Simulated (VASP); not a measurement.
A convergence study with VASP on BN (zinc blende): one setting is varied, all else stays as given below, so the limit is that of these other settings.

```yaml
crystal:
  lattice:
    - [0.00000, 1.80750, 1.80750]
    - [1.80750, 0.00000, 1.80750]
    - [1.80750, 1.80750, 0.00000]
  atoms:
    - { symbol: B, position: [0.00000, 0.00000, 0.00000] }
    - { symbol: N, position: [0.25000, 0.25000, 0.25000] }
```

All values below come from LDA (Ceperley-Alder, Perdew-Zunger), VASP's LDA PAW potentials (set 64) (plane waves; VASP 6.6.1). The tightest run used: 700 eV cut-off, 22×22×22 Γ-centred mesh, Gaussian smearing of 0.050 eV, potentials B N.

**Question.** The settings run are 1×1×1 mesh; 2×2×2 mesh; 3×3×3 mesh; 4×4×4 mesh; 5×5×5 mesh; 6×6×6 mesh; 7×7×7 mesh; 8×8×8 mesh; 9×9×9 mesh; 10×10×10 mesh; 11×11×11 mesh; 12×12×12 mesh; 13×13×13 mesh; 14×14×14 mesh; 15×15×15 mesh; 16×16×16 mesh; 17×17×17 mesh; 18×18×18 mesh; 19×19×19 mesh; 20×20×20 mesh; 21×21×21 mesh; 22×22×22 mesh. From which on does the energy per atom stay within 0.002 eV/atom of the tightest run?

**Answer.** From 6×6×6 mesh on: it is off by 0.0020 there and by no more than 0.002 in any finer run, while 5×5×5 mesh is off by 0.0083.
```json
[
 {"setting": "1×1×1 mesh", "E (eV/atom)": "2.9069", "pressure (GPa)": "250.52", "irreducible k-points": "1", "difference judged (eV/atom)": "12.6119"},
 {"setting": "2×2×2 mesh", "E (eV/atom)": "-8.5086", "pressure (GPa)": "12.13", "irreducible k-points": "3", "difference judged (eV/atom)": "1.1964"},
 {"setting": "3×3×3 mesh", "E (eV/atom)": "-9.5192", "pressure (GPa)": "-7.15", "irreducible k-points": "4", "difference judged (eV/atom)": "0.1858"},
 {"setting": "4×4×4 mesh", "E (eV/atom)": "-9.6679", "pressure (GPa)": "-9.79", "irreducible k-points": "8", "difference judged (eV/atom)": "0.0370"},
 {"setting": "5×5×5 mesh", "E (eV/atom)": "-9.6967", "pressure (GPa)": "-10.30", "irreducible k-points": "10", "difference judged (eV/atom)": "0.0083"},
 {"setting": "6×6×6 mesh", "E (eV/atom)": "-9.7029", "pressure (GPa)": "-10.41", "irreducible k-points": "16", "difference judged (eV/atom)": "0.0020"},
 {"setting": "7×7×7 mesh", "E (eV/atom)": "-9.7045", "pressure (GPa)": "-10.43", "irreducible k-points": "20", "difference judged (eV/atom)": "0.0005"},
 {"setting": "8×8×8 mesh", "E (eV/atom)": "-9.7048", "pressure (GPa)": "-10.44", "irreducible k-points": "29", "difference judged (eV/atom)": "0.0001"},
 {"setting": "9×9×9 mesh", "E (eV/atom)": "-9.7049", "pressure (GPa)": "-10.44", "irreducible k-points": "35", "difference judged (eV/atom)": "0.0001"},
 {"setting": "10×10×10 mesh", "E (eV/atom)": "-9.7049", "pressure (GPa)": "-10.45", "irreducible k-points": "47", "difference judged (eV/atom)": "0.0000"},
 {"setting": "11×11×11 mesh", "E (eV/atom)": "-9.7049", "pressure (GPa)": "-10.45", "irreducible k-points": "56", "difference judged (eV/atom)": "0.0000"},
 {"setting": "12×12×12 mesh", "E (eV/atom)": "-9.7049", "pressure (GPa)": "-10.44", "irreducible k-points": "72", "difference judged (eV/atom)": "0.0000"},
 {"setting": "13×13×13 mesh", "E (eV/atom)": "-9.7049", "pressure (GPa)": "-10.45", "irreducible k-points": "84", "difference judged (eV/atom)": "0.0000"},
 {"setting": "14×14×14 mesh", "E (eV/atom)": "-9.7049", "pressure (GPa)": "-10.45", "irreducible k-points": "104", "difference judged (eV/atom)": "0.0000"},
 {"setting": "15×15×15 mesh", "E (eV/atom)": "-9.7049", "pressure (GPa)": "-10.44", "irreducible k-points": "120", "difference judged (eV/atom)": "0.0000"},
 {"setting": "16×16×16 mesh", "E (eV/atom)": "-9.7049", "pressure (GPa)": "-10.45", "irreducible k-points": "145", "difference judged (eV/atom)": "0.0000"},
 {"setting": "17×17×17 mesh", "E (eV/atom)": "-9.7049", "pressure (GPa)": "-10.45", "irreducible k-points": "165", "difference judged (eV/atom)": "0.0000"},
 {"setting": "18×18×18 mesh", "E (eV/atom)": "-9.7049", "pressure (GPa)": "-10.45", "irreducible k-points": "195", "difference judged (eV/atom)": "0.0000"},
 {"setting": "19×19×19 mesh", "E (eV/atom)": "-9.7049", "pressure (GPa)": "-10.45", "irreducible k-points": "220", "difference judged (eV/atom)": "0.0000"},
 {"setting": "20×20×20 mesh", "E (eV/atom)": "-9.7049", "pressure (GPa)": "-10.45", "irreducible k-points": "256", "difference judged (eV/atom)": "0.0000"},
 {"setting": "21×21×21 mesh", "E (eV/atom)": "-9.7049", "pressure (GPa)": "-10.45", "irreducible k-points": "286", "difference judged (eV/atom)": "0.0000"},
 {"setting": "22×22×22 mesh", "E (eV/atom)": "-9.7049", "pressure (GPa)": "-10.45", "irreducible k-points": "328", "difference judged (eV/atom)": "0.0000"}
]
```

The compound is BN in the zinc blende structure. The cell was not relaxed at this level.
